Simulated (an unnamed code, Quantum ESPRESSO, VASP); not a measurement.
Code comparison for ZnS (P6_3mc, 8 atoms in the cell)

Self-consistent single point.

```xyz
8
Lattice="3.8089 0.0000 0.0000 -1.9045 3.2986 0.0000 0.0000 0.0000 12.4526" Properties=species:S:1:pos:R:3 pbc="T T T"
Zn     1.9045     1.0995     9.3386
Zn     0.0000     2.1991     3.1123
Zn     0.0000     0.0000     6.2263
Zn     0.0000     0.0000     0.0000
S      1.9045     1.0995    11.6772
S      0.0000     2.1991     5.4509
S      0.0000     0.0000     8.5592
S      0.0000     0.0000     2.3329
```

All programs got the same cell, k-point mesh and kind of occupations (some realise fixed ones as a very narrow smearing) (in the unnamed code's words: kpoints.mp_grid.grid = 7 7 2; scf.occupations.method = fixed); potentials, basis and cutoffs are each program's usual ones.

```
code                                                       model  pressure (GPa)  largest force (eV/Å)  gap on the mesh (eV)  cutoff
----------------  ----------------------------------------------  --------------  --------------------  --------------------  ------
VASP                     PBE, VASP's PBE PAW potentials (set 64)               –                     –                 2.185  300 eV
Quantum ESPRESSO  PBE, GBRV 1.5 ultrasoft (PBE) pseudopotentials            2.10                 0.013                 2.182   50 Ry
unnamed                                           PBE, PAW files            2.23                 0.013                 2.182  420 eV
```

A dash marks a value that a program does not give, or that is left out as unsure.

Gaps are read on the mesh.

The spread over the programs that give each value: pressure within 0.13 GPa; largest force within 0.000 eV/Å; gap on the mesh within 0.003 eV.

The starting cell comes from a database of computed structures (which also holds hypothetical and non-ambient phases and stackings), without a prior relaxation at this level.

Task: Why do the programs differ, and what cannot be compared?

Result: Differences of this kind can come from the potentials, where these differ, and from what each basis and cutoff leave unconverged. The valence holds different numbers of electrons (VASP 72, Quantum ESPRESSO 104, the unnamed code 72). The zero of total energies and Fermi levels follows the potentials and each program's conventions, so they are not compared here. The unnamed code's pressure is given at a fixed set of plane waves, as the other plane-wave codes print theirs; with its correction for the finite basis it is 2.31 GPa.

VASP's run is marked for a possible Pulay error in its stress at this cutoff; no cutoff test was made.

VASP ran the fixed occupations as a Gaussian smearing of 0.01 eV.

Left out of this page: ABINIT (failed or unconverged); GPAW, CP2K, FLEUR and SIESTA (not drawn, or without a comparable value).

Keys are those of the unnamed code.
